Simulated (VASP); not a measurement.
Calculation: rev-vdW-DF2, VASP's PBE PAW potentials (set 64) (plane waves; VASP).

A VASP calculation is set up with these files.

KPOINTS:
```
k-points along high-symmetry lines
15
Line-mode
Reciprocal
  0.000000   0.000000   0.000000 ! GAMMA
 -0.500000  -0.500000   0.000000 ! X

 -0.500000  -0.500000   0.000000 ! X
 -0.375000  -0.375000   0.250000 ! U

 -0.375000  -0.000000   0.375000 ! K
  0.000000   0.000000   0.000000 ! GAMMA

  0.000000   0.000000   0.000000 ! GAMMA
 -0.000000  -0.000000   0.500000 ! L

 -0.000000  -0.000000   0.500000 ! L
 -0.500000  -0.250000   0.250000 ! W

 -0.500000  -0.250000   0.250000 ! W
 -0.500000  -0.500000   0.000000 ! X
```

### POSCAR
```
HgS
1
    0.0000000000     2.9777078819     2.9777078819
    2.9777078819     0.0000000000     2.9777078819
    2.9777078819     2.9777078819     0.0000000000
Hg S
1 1
Direct
  0.0000000000   0.0000000000   0.0000000000
  0.2500000000   0.2500000000   0.2500000000
```

**INCAR**
```
SYSTEM  =  HgS
PREC  =  Accurate; ENCUT  =  520; LREAL  =  .FALSE.
LASPH  =  .TRUE.; ICHARG  =  11
EDIFF  =  1E-7; NELM  =  100; ALGO  =  Normal
LMAXMIX  =  6
ISMEAR  =  0; SIGMA  =  0.05
GGA  =  MK; LUSE_VDW  =  .TRUE.; AGGAC  =  0.0
PARAM1  =  0.1234568; PARAM2  =  0.7114; ZAB_VDW  =  -1.8867
LWAVE  =  .FALSE.; LCHARG  =  .FALSE.; LORBIT  =  11
```

POTCAR, in this order: Hg S (PBE.64 set). Program: vasp_std. Read from the step before: CHGCAR.

The run wrote:

OSZICAR:
```
       N       E                     dE             d eps       ncg     rms          rms(c)
DAV:   1     0.118625540752E+03    0.11863E+03   -0.89069E+03  2356   0.125E+03
DAV:   2     0.470729090115E+01   -0.11392E+03   -0.10846E+03  2670   0.288E+02
DAV:   3    -0.522165213790E-01   -0.47595E+01   -0.47242E+01  2735   0.599E+01
DAV:   4    -0.893448633806E-01   -0.37128E-01   -0.37061E-01  2655   0.539E+00
DAV:   5    -0.898656608003E-01   -0.52080E-03   -0.52079E-03  2805   0.632E-01
DAV:   6    -0.898763140610E-01   -0.10653E-04   -0.10653E-04  2750   0.853E-02
DAV:   7    -0.898765880049E-01   -0.27394E-06   -0.27395E-06  2810   0.129E-02
DAV:   8    -0.898765951979E-01   -0.71930E-08   -0.71241E-08  2100   0.205E-03
   1 F= -.89876595E-01 E0= -.88244126E-01  d E =-.326494E-02
```

OUTCAR:
```
 val. band max:        1.4933746219   @ k =   0.0000   0.0000   0.0000

 cond. band min:       1.6092365892   @ k =   0.0000   0.0000   0.0357



 k-point     1 :       0.0000    0.0000    0.0000
  band No.  band energies     occupation
      1     -11.3924      2.00000
      2      -5.2881      2.00000
      3      -5.2881      2.00000
      4      -5.2881      2.00000
      5      -4.4881      2.00000
      6      -4.4881      2.00000
      7       0.8539      2.00000
      8       1.4934      1.49739
      9       1.4934      1.49739
     10       1.4934      1.49738
     11       7.5485      0.00000
     12       7.5485      0.00000
     13       7.5485      0.00000

 k-point     2 :      -0.0357   -0.0357    0.0000
  band No.  band energies     occupation
      1     -11.3846      2.00000
      2      -5.2889      2.00000
      3      -5.2827      2.00000
      4      -5.2827      2.00000
      5      -4.4907      2.00000
      6      -4.4864      2.00000
      7       0.6890      2.00000
      8       1.4618      1.88175
      9       1.4618      1.88175
     10       1.6669      0.00002
     11       7.4498      0.00000
     12       7.5849      0.00000
     13       7.5849      0.00000

 k-point     3 :      -0.0714   -0.0714    0.0000
  band No.  band energies     occupation
      1     -11.3615      2.00000
      2      -5.2909      2.00000
      3      -5.2665      2.00000
      4      -5.2665      2.00000
      5      -4.4980      2.00000
      6      -4.4814      2.00000
      7       0.3846      2.00000
      8       1.3703      1.99997
      9       1.3703      1.99997
     10       1.9956      0.00000
     11       7.1957      0.00000
     12       7.6918      0.00000
     13       7.6918      0.00000

 k-point     4 :      -0.1071   -0.1071    0.0000
  band No.  band energies     occupation
      1     -11.3241      2.00000
      2      -5.2927      2.00000
      3      -5.2399      2.00000
      4      -5.2399      2.00000
...
```

The density is held fixed in this step, so its total energy and stress have no physical meaning. Unless said otherwise, spin-orbit coupling is left out, though it shifts the bands of the heavy elements here.

The compound is HgS in the zinc blende structure, metacinnabar; cinnabar is the stable form. It was relaxed first, which changed the volume by +6 %.
